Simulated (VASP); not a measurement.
# BaThO3 (P1) in VASP: further runs

One crystal, BaThO3, is run at these levels: PBEsol; tasks: single point.

Everything below comes from runs of VASP 6.6.1. Logs are shortened: lines on timing, memory, paths and dates and some standing lists are left out, and cuts for length are marked.

### 1 Starting point

The typed cell holds 10 atoms: a = 9.086 Å, b = 4.543 Å, c = 4.543 Å, α = 90.00°, β = 90.00°, γ = 90.00°.

The cell comes from a database or a generator and needn't be the stable form of this composition.

### 2 Single point, PBEsol

Input file INCAR:

```
ALGO = Normal
EDIFF = 1E-7
ENCUT = 520
GGA = PS
ISIF = 2
ISMEAR = 0
LASPH = True
LCHARG = False
LREAL = False
LWAVE = False
NBANDS = 51
NELM = 100
PREC = Accurate
SIGMA = 0.05
```

Input file KPOINTS:

```
k-points
0
Gamma
  2 3 3
```

Input file POSCAR:

```
BaThO3
1.0
    9.0861569868      0.0000000000      0.0000000000
    0.0000000000      4.5430784934      0.0000000000
    0.0000000000      0.0000000000      4.5430784934
Ba Th O
2 2 6
Direct
   -0.0053472552      0.0071812539     -0.0129502495
    0.5124432702      0.0022544185      0.0195948629
    0.2460220535      0.4861591107      0.4885301901
    0.7484366614      0.5087310297      0.5018687226
   -0.0017178880      0.5259849689      0.4666027679
    0.2403229444      0.5288077244     -0.0108569553
    0.2575033651     -0.0090183342      0.4621174833
    0.5071611691      0.4772693237      0.4709020553
    0.7427337003      0.4875282263     -0.0069085313
    0.7600374955      0.0221574424      0.5019200094
```

Potentials or basis: VASP PAW PBE potentials, release 64 (Ba_sv, Th, O).

Command:

```bash
$ cat potpaw_PBE.64/Ba_sv/POTCAR potpaw_PBE.64/Th/POTCAR potpaw_PBE.64/O/POTCAR > POTCAR
$ mpirun -np 1 vasp_std > vasp.out
```

OUTCAR:

```text
EDIFF = 1E-7
   ENCUT = 520
   GGA = PS
   ISIF = 2
   ISMEAR = 0
   LASPH = True
   LREAL = False
   NELM = 100
   PREC = Accurate

 ion  position               nearest neighbor table
   1  0.995  0.007  0.987-  10 3.07   5 3.09   6 3.12   9 3.16  10 3.17   5 3.21   7 3.22   5 3.22
                             6 3.26   9 3.29   5 3.34   4 3.87   4 3.88   3 3.88   3 3.89   4 3.95
   2  0.512  0.002  0.020-   8 2.98   9 3.04   7 3.07   9 3.14  10 3.14   8 3.15  10 3.26   6 3.28
                             8 3.30   4 3.80   4 3.83   4 3.89   3 3.90   4 3.93   3 3.99   3 4.06
   3  0.246  0.486  0.489-   7 2.26   5 2.26   6 2.28   6 2.28   7 2.30   8 2.37   1 3.88   1 3.89
                             2 3.90   2 3.99   1 3.99   1 4.00   2 4.06   2 4.14
   4  0.748  0.509  0.502-   8 2.20  10 2.21   9 2.23   5 2.28   9 2.31  10 2.33   2 3.80   2 3.83
                             1 3.87   1 3.88   2 3.89   2 3.93   1 3.95   1 3.96
   5  0.998  0.526  0.467-   3 2.26   4 2.28   1 3.09   1 3.21   1 3.22   1 3.34
   6  0.240  0.529  0.989-   3 2.28   3 2.28   1 3.12   1 3.26   2 3.28
   7  0.258  0.991  0.462-   3 2.26   3 2.30   2 3.07   1 3.22
   8  0.507  0.477  0.471-   4 2.20   3 2.37   2 2.98   2 3.15   2 3.30
   9  0.743  0.488  0.993-   4 2.23   4 2.31   2 3.04   2 3.14   1 3.16   1 3.29
  10  0.760  0.022  0.502-   4 2.21   4 2.33   1 3.07   2 3.14   1 3.17   2 3.26

  LATTYP: Found a simple tetragonal cell.
 ALAT       =     4.5430784934
 C/A-ratio  =     2.0000000000

  Lattice vectors:

 A1 = (   0.0000000000,   4.5430784934,   0.0000000000)
 A2 = (   0.0000000000,   0.0000000000,   4.5430784934)
 A3 = (   9.0861569868,   0.0000000000,   0.0000000000)

Analysis of symmetry for initial positions (statically):
=====================================================================
 Subroutine PRICEL returns:
 Original cell was already a primitive cell.

 Routine SETGRP: Setting up the symmetry group for a
 simple tetragonal supercell.

 Subroutine GETGRP returns: Found  1 space group operations
 (whereof  1 operations were pure point group operations)
 out of a pool of 16 trial point group operations.

The static configuration has the point symmetry C_1 .

Analysis of symmetry for dynamics (positions and initial velocities):
=====================================================================
 Subroutine PRICEL returns:
 Original cell was already a primitive cell.

 Routine SETGRP: Setting up the symmetry group for a
 simple tetragonal supercell.

 Subroutine GETGRP returns: Found  1 space group operations
 (whereof  1 operations were pure point group operations)
 out of a pool of 16 trial point group operations.

The dynamic configuration has the point symmetry C_1 .

 Subroutine INISYM returns: Found  1 space group operations
 (whereof  1 operations are pure point group operations),
 and found     1 'primitive' translations

----------------------------------------------------------------------------------------

                                     Primitive cell

  volume of cell :     187.5343

  direct lattice vectors                    reciprocal lattice vectors
     9.086156987  0.000000000  0.000000000     0.110057531  0.000000000  0.000000000
     0.000000000  4.543078493  0.000000000     0.000000000  0.220115061  0.000000000
     0.000000000  0.000000000  4.543078493     0.000000000  0.000000000  0.220115061

  length of vectors
     9.086156987  4.543078493  4.543078493     0.110057531  0.220115061  0.220115061

  position of ions in fractional coordinates (direct lattice)
     0.994652745  0.007181254  0.987049750
     0.512443270  0.002254419  0.019594863
     0.246022053  0.486159111  0.488530190
     0.748436661  0.508731030  0.501868723
     0.998282112  0.525984969  0.466602768
     0.240322944  0.528807724  0.989143045
     0.257503365  0.990981666  0.462117483
     0.507161169  0.477269324  0.470902055
     0.742733700  0.487528226  0.993091469
     0.760037496  0.022157442  0.501920009

  ion indices of the primitive-cell ions
   primitive index   ion index
                 1           1
                 2           2
                 3           3
                 4           4
                 5           5
                 6           6
                 7           7
                 8           8
                 9           9
                10          10

----------------------------------------------------------------------------------------

 KPOINTS: k-points

Automatic generation of k-mesh.
 Grid dimensions read from file:
 generate k-points for:    2    3    3

 Generating k-lattice:

  Cartesian coordinates                     Fractional coordinates (reciprocal lattice)
     0.055028765  0.000000000  0.000000000     0.500000000  0.000000000  0.000000000
     0.000000000  0.073371687  0.000000000     0.000000000  0.333333333  0.000000000
     0.000000000  0.000000000  0.073371687     0.000000000  0.000000000  0.333333333

  Length of vectors
     0.055028765  0.073371687  0.073371687

  Shift w.r.t. Gamma in fractional coordinates (k-lattice)
     0.000000000  0.000000000  0.000000000

 Subroutine IBZKPT returns following result:
 ===========================================

 Found     10 irreducible k-points:

 Following reciprocal coordinates:
            Coordinates               Weight
  0.000000  0.000000  0.000000      1.000000
  0.500000  0.000000  0.000000      1.000000
  0.000000  0.333333  0.000000      2.000000
  0.000000  0.000000  0.333333      2.000000
  0.500000  0.333333  0.000000      2.000000
  0.500000  0.000000  0.333333      2.000000
  0.000000  0.333333  0.333333      2.000000
  0.000000 -0.333333  0.333333      2.000000
  0.500000  0.333333  0.333333      2.000000
  0.500000 -0.333333  0.333333      2.000000
   k-points           NKPTS =     10   k-points in BZ     NKDIM =     10   number of bands    NBANDS=     51
   number of dos      NEDOS =    301   number of ions     NIONS =     10
   total plane-waves  NPLWV =  90720
   dimension x,y,z NGX =    70 NGY =   36 NGZ =   36
   dimension x,y,z NGXF=   140 NGYF=   72 NGZF=   72
   ions per type =               2   2   6
   NGX,Y,Z   is equivalent  to a cutoff of  12.81, 13.17, 13.17 a.u.
   NGXF,Y,Z  is equivalent  to a cutoff of  25.62, 26.35, 26.35 a.u.
 SYSTEM =  unknown system
   PREC   = accura    normal or accurate (medium, high low for compatibility)
   ISTART =      0    job   : 0-new  1-cont  2-samecut
   ICHARG =      2    charge: 1-file 2-atom 10-const
   ISPIN  =      1    spin polarized calculation?
   LNONCOLLINEAR =      F non collinear calculations
   LSORBIT =      F    spin-orbit coupling
   LASPH  =      T    aspherical Exc in radial PAW
   ENCUT  =  520.0 eV  38.22 Ry    6.18 a.u.  16.89  8.45  8.45*2*pi/ulx,y,z
   NELM   =    100;   NELMIN=  2; NELMDL= -5     # of ELM steps
   EDIFF  = 0.1E-06   stopping-criterion for ELM
   LREAL  =      F    real-space projection
   EDIFFG = 0.1E-05   stopping-criterion for IOM
   NSW    =      0    number of steps for IOM
   IBRION =     -1    ionic relax: 0-MD 1-quasi-New 2-CG
   NFREE  =      0    steps in history (QN), initial steepest desc. (CG)
   ISIF   =      2    stress and relaxation
   ISYM   =      2    0-nonsym 1-usesym 2-fastsym
   POTIM  = 0.5000    time-step for ionic-motion
   TEBEG  =    0.0;   TEEND  =   0.0 temperature during run
   PSTRESS=    0.0 pullay stress
   NELECT =      80.0000    total number of electrons
   NUPDOWN=      -1.0000    fix difference up-down
   EMIN   =  10.00;   EMAX   =-10.00  energy-range for DOS
   EFERMI =   0.00;   METHOD = LEGACY
   ISMEAR =     0;   SIGMA  =   0.05  broadening in eV -4-tet -1-fermi 0-gaus
   EFERMI_NEDOS =   21; number of points for ismear=-14 and -15
   IALGO  =     38    algorithm
   IMIX   =      4    mixing-type and parameters
     AMIX     =   0.40;   BMIX     =  1.00
     AMIX_MAG =   1.60;   BMIX_MAG =  1.00
  volume/ion in A,a.u.               =      18.75       126.55
  Fermi-wavevector in a.u.,A,eV,Ry     =   1.232380  2.328860 20.663985  1.518760
  Thomas-Fermi vector in A             =   2.367152
   LORBIT       =      0    0 simple, 1 ext, 2 COOP (PROOUT), +10 PAW based schemes
   GGA     = PS    functional components
   LHFCALC =     F    Hartree Fock is set to
   AEXX    =    0.0000 exact exchange contribution
   IVDW    =     0    specifies the selected vdW correction
   LEPSILON=     F    determine dielectric tensor
   LRPA    =     F    only Hartree local field effects (RPA)
 non-spin polarized calculation
 Gauss-broadening in eV      SIGMA  =   0.05
  energy-cutoff  :      520.00
  volume of cell :      187.53
 maximum number of plane-waves:      5082
 NGX is ok and might be reduce to    70
   NGX = 33   NGY = 17   NGZ = 17

 number of electron      80.0000003 magnetization

 Free energy of the ion-electron system (eV)
  ---------------------------------------------------
  ext. energy  EPLUGINS =         0.00000000
  ---------------------------------------------------
  free energy    TOTEN  =       -84.45281193 eV

  energy without entropy =      -84.45281193  energy(sigma->0) =      -84.45281193

 E-fermi :   3.4870     XC(G=0): -10.1646

 val. band max:        3.1434463064   @ k =   0.0000   0.0000   0.0000
 cond. band min:       6.1153319968   @ k =   0.0000   0.0000   0.0000
 fundamental gap:      2.9718856904
 Fermi energy:         3.4870045662

 k-point     1 :       0.0000    0.0000    0.0000
  band No.  band energies     occupation
      1     -33.1525      2.00000
      2     -33.0099      2.00000
      3     -23.9360      2.00000
      4     -23.9165      2.00000
      5     -15.0750      2.00000
      6     -13.5002      2.00000
[... 43 lines left out ...]
     50       8.1756      0.00000
     51       8.6929      0.00000

 k-point     2 :       0.5000    0.0000    0.0000
  band No.  band energies     occupation
      1     -33.1522      2.00000
      2     -33.0103      2.00000
      3     -23.9345      2.00000
      4     -23.9181      2.00000
      5     -14.6200      2.00000
      6     -14.3424      2.00000
[... 43 lines left out ...]
     50       7.6507      0.00000
     51       7.7137      0.00000

 k-point     3 :       0.0000    0.3333    0.0000
  band No.  band energies     occupation
      1     -33.1426      2.00000
      2     -32.9993      2.00000
      3     -23.9276      2.00000
      4     -23.9059      2.00000
      5     -15.1105      2.00000
      6     -14.9018      2.00000
[... 43 lines left out ...]
     50       8.4432      0.00000
     51       8.5032      0.00000
[... 271 lines left out ...]
 k-point     9 :       0.5000    0.3333    0.3333
  band No.  band energies     occupation
      1     -33.1327      2.00000
      2     -32.9892      2.00000
      3     -23.9153      2.00000
      4     -23.8986      2.00000
      5     -14.9253      2.00000
      6     -14.8748      2.00000
[... 43 lines left out ...]
     50       8.8508      0.00000
     51       8.9236      0.00000

 k-point    10 :       0.5000   -0.3333    0.3333
  band No.  band energies     occupation
      1     -33.1327      2.00000
      2     -32.9892      2.00000
      3     -23.9153      2.00000
      4     -23.8986      2.00000
      5     -14.9257      2.00000
      6     -14.8748      2.00000
[... 43 lines left out ...]
     50       8.8344      0.00000
     51       8.8988      0.00000

------------------------ aborting loop because EDIFF is reached ----------------------------------------

  FORCE on cell =-STRESS in cart. coord.  units (eV):
  Direction    XX          YY          ZZ          XY          YZ          ZX
  --------------------------------------------------------------------------------------
  -------------------------------------------------------------------------------------
  Total        0.7223626      0.4101330      0.3500997      0.0932095      0.1758485      0.0928269
  in kB        6.1714200      3.5039230      2.9910359      0.7963243      1.5023412      0.7930556
  external PRESSURE =       4.2221263 kB  Pullay stress =       0.0000000 kB

 VOLUME and BASIS-vectors are now :
 -----------------------------------------------------------------------------
  energy-cutoff  :      520.00
  volume of cell :      187.53
      direct lattice vectors                 reciprocal lattice vectors
     9.086156987  0.000000000  0.000000000     0.110057531  0.000000000  0.000000000
     0.000000000  4.543078493  0.000000000     0.000000000  0.220115061  0.000000000
     0.000000000  0.000000000  4.543078493     0.000000000  0.000000000  0.220115061

 POSITION                                       TOTAL-FORCE (eV/Angst)
 -----------------------------------------------------------------------------------
      9.03757      0.03263      4.48424         0.172842     -0.250016      0.274023
      4.65614      0.01024      0.08902        -0.303389      0.111597      0.159179
      2.23540      2.20866      2.21943         0.694140      0.630585     -0.003894
      6.80041      2.31120      2.28003         0.583756      0.613718     -0.460820
      9.07055      2.38959      2.11981         0.085476     -0.112750      0.044169
      2.18361      2.40241      4.49375        -0.070452     -0.195249     -0.214955
      2.33972      4.50211      2.09944         0.022501      0.052768     -0.014162
      4.60815      2.16827      2.13934        -1.196858      0.041766     -0.171503
      6.74860      2.21488      4.51169        -0.013853      0.080545      0.426173
      6.90582      0.10066      2.28026         0.025837     -0.972965     -0.038211
 -----------------------------------------------------------------------------------
    total drift:                                0.000242     -0.000055     -0.000328

  FREE ENERGIE OF THE ION-ELECTRON SYSTEM (eV)
  ---------------------------------------------------
  free  energy   TOTEN  =       -84.4528119294 eV

  energy  without entropy=      -84.4528119294  energy(sigma->0) =      -84.45281193
```

Run time: 1.7 min. Hardware: 1 thread of Intel Xeon Platinum 8488C (Sapphire Rapids), shared host; peak memory 0.34 GiB.

What came out:

```yaml
Free_energy: -84.4528 eV
Pressure: 0.4 GPa
Largest_force: 1.210 eV/Å
Band_gap_on_the_k_mesh: 2.97 eV, direct
```

Forces on the atoms (eV/Å):
```
Ba   0.173 -0.250  0.274
Ba  -0.303  0.112  0.159
Th   0.694  0.631 -0.004
Th   0.584  0.614 -0.461
O    0.085 -0.113  0.044
O   -0.070 -0.195 -0.215
O    0.023  0.053 -0.014
O   -1.197  0.042 -0.172
O   -0.014  0.081  0.426
O    0.026 -0.973 -0.038
```

Caveat: the k mesh is coarse (spacing up to 0.46 Å⁻¹), so the values aren't converged; the PAW data sets were made with another functional, which shifts forces and pressure a little; spin-orbit coupling is left out, which moves the levels of the heavy elements.

### 3 Single point, PBEsol

Input file INCAR:

```
PREC = Accurate
ENCUT = 520
EDIFF = 1E-6
ISMEAR = 0
SIGMA = 0.05
LREAL = F
LASPH = T
NELM = 100
ALGO = Normal
ISIF = 2
LWAVE = F
LCHARG = T
GGA = PS
LELF = T
LVHAR = T
NBANDS = 51
```

Input file KPOINTS:

```
regular mesh
0
Gamma
  2 3 3
```

Input file POSCAR:

```
BaThO3
1.0
    9.0861569868      0.0000000000      0.0000000000
    0.0000000000      4.5430784934      0.0000000000
    0.0000000000      0.0000000000      4.5430784934
Ba Th O
2 2 6
Direct
   -0.0002361835      0.0010081270      0.0183727840
    0.4913347861     -0.0168183315     -0.0109634910
    0.2486752104      0.5027810995      0.4845863885
    0.7520287191      0.5071134041      0.5082201427
   -0.0002557737      0.4932494570      0.4883474946
    0.2876699141      0.4930454103      0.0038898734
    0.2555940871     -0.0064161339      0.5613748483
    0.4988246413      0.5043963038      0.5221719157
    0.7584050122      0.4913047404      0.0087224995
    0.7453297373      0.0019070769      0.5221318547
```

Potentials or basis: VASP PAW PBE potentials, release 64 (Ba_sv, Th, O).

Command:

```bash
$ cat potpaw_PBE.64/Ba_sv/POTCAR potpaw_PBE.64/Th/POTCAR potpaw_PBE.64/O/POTCAR > POTCAR
$ mpirun -np 1 vasp_std > vasp.out
```

Wall time 2.4 min (1 thread of Intel Xeon Platinum 8488C (Sapphire Rapids), shared host); peak memory 0.34 GiB.

It converged, with:

- Free energy: -84.4279 eV
- Pressure: -0.1 GPa
- Largest force: 2.026 eV/Å
- Band gap on the k mesh: 2.75 eV, direct

Forces on the atoms (eV/Å):
```
Ba  -0.535  0.147 -0.239
Ba   0.099  0.125 -0.374
Th   1.332 -0.570  1.417
Th  -1.312 -0.465  0.047
O    0.535 -0.001 -0.130
O   -0.536  0.035 -0.438
O   -0.399  0.390 -0.201
O    0.078  0.113 -0.117
O    0.419  0.066 -0.016
O    0.320  0.160  0.051
```

Stress tensor (GPa, compression positive):
```
 0.45  0.12 -0.22
 0.12 -0.71  0.19
-0.22  0.19 -0.14
```

Levels at points of the mesh, in eV from the valence-band top:
```tsv
k point	band 37	band 38	band 39	band 40	band 41	band 42	band 43	band 44
(0.00, 0.00, 0.00)	-0.53	-0.15	-0.07	0.00	2.75	2.92	2.99	3.45
(0.50, 0.00, 0.00)	-0.76	-0.49	-0.08	-0.04	3.09	3.26	3.64	3.70
```

Caveat: the k mesh is coarse (spacing up to 0.46 Å⁻¹), so the values aren't converged; the PAW data sets were made with another functional, which shifts forces and pressure a little; spin-orbit coupling is left out, which moves the levels of the heavy elements; an odd mesh through Γ misses points on the zone boundary, where band edges often lie.
